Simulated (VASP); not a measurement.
Level of theory: PBE GGA, VASP's PBE PAW potentials (set 64) (plane waves; VASP).

VASP ran on this input.

**KPOINTS**
```
Automatic
0
Gamma
  8 8 8
0 0 0
```

**INCAR**
```
LWAVE = .FALSE.
LREAL = .FALSE.
ENCUT = 480   # plane-wave cut-off (eV)
LASPH = .TRUE.   # aspherical one-centre terms
SIGMA = 0.05   # width (eV)
LMAXMIX = 4
ISMEAR = 0   # Gaussian
EDIFF = 1E-7   # SCF stop (eV)
PREC = Accurate
GGA = PE   # PBE
SYSTEM = AgCl
ALGO = Normal   # blocked Davidson
LCHARG = .FALSE.
NELM = 100   # most electronic steps
ISIF = 2   # forces and stress, cell fixed
```

**POSCAR**
```
AgCl
1
    0.0000000000     2.7845370210     2.7845370210
    2.7985296693     0.0000000000     2.7845370210
    2.7985296693     2.7845370210     0.0000000000
Ag Cl
1 1
Direct
  0.0000000000   0.0000000000   0.0000000000
  0.5000000000   0.5000000000   0.5000000000
```

POTCAR, in this order: Ag Cl (PBE.64 set). Program: vasp_std.

Output of the run:

OSZICAR:
```
       N       E                     dE             d eps       ncg     rms          rms(c)
DAV:   1     0.984911048418E+02    0.98491E+02   -0.85725E+03  1590   0.118E+03
DAV:   2    -0.147959423523E+01   -0.99971E+02   -0.93370E+02  1809   0.246E+02
DAV:   3    -0.555082432852E+01   -0.40712E+01   -0.40570E+01  1774   0.534E+01
DAV:   4    -0.558579129286E+01   -0.34967E-01   -0.34962E-01  1744   0.543E+00
DAV:   5    -0.558631020639E+01   -0.51891E-03   -0.51891E-03  1789   0.665E-01    0.611E+00
DAV:   6    -0.540389287496E+01    0.18242E+00   -0.33322E-01  1646   0.790E+00    0.401E+00
DAV:   7    -0.540012615008E+01    0.37667E-02   -0.10352E-01  1569   0.258E+00    0.197E+00
DAV:   8    -0.539948939667E+01    0.63675E-03   -0.56221E-03  1629   0.937E-01    0.300E-01
DAV:   9    -0.539954893919E+01   -0.59543E-04   -0.70987E-04  1699   0.396E-01    0.451E-02
DAV:  10    -0.539961545758E+01   -0.66518E-04   -0.10749E-04  1594   0.104E-01    0.263E-02
DAV:  11    -0.539962254776E+01   -0.70902E-05   -0.72779E-06  1634   0.243E-02    0.435E-03
DAV:  12    -0.539962256835E+01   -0.20584E-07   -0.34075E-07  1829   0.787E-03
   1 F= -.53996226E+01 E0= -.53996226E+01  d E =-.343436E-13
```

File OUTCAR:
```
------------------------ aborting loop because EDIFF is reached ----------------------------------------
  FORCE on cell =-STRESS in cart. coord.  units (eV):
  Direction    XX          YY          ZZ          XY          YZ          ZX
  --------------------------------------------------------------------------------------
  Total        0.1617994      0.1883666      0.1883666      0.0000000      0.0000000     -0.0000000
  in kB        5.9733999      6.9542242      6.9542242      0.0000000      0.0000000     -0.0000000
  external PRESSURE =       6.6272828 kB  Pullay stress =       0.0000000 kB
  volume of cell :       43.40
      direct lattice vectors                 reciprocal lattice vectors
     0.000000000  2.784537021  2.784537021    -0.178665249  0.179563064  0.179563064
     2.798529669  0.000000000  2.784537021     0.178665249 -0.179563064  0.179563064
     2.798529669  2.784537021  0.000000000     0.178665249  0.179563064 -0.179563064
  FREE ENERGIE OF THE ION-ELECTRON SYSTEM (eV)
  ---------------------------------------------------
  free  energy   TOTEN  =        -5.3996225683 eV

  energy  without entropy=       -5.3996225683  energy(sigma->0) =       -5.39962257
```
(Selected blocks of OUTCAR.)

The compound is AgCl in the rock salt structure. This cell was strained or had an atom moved on purpose.
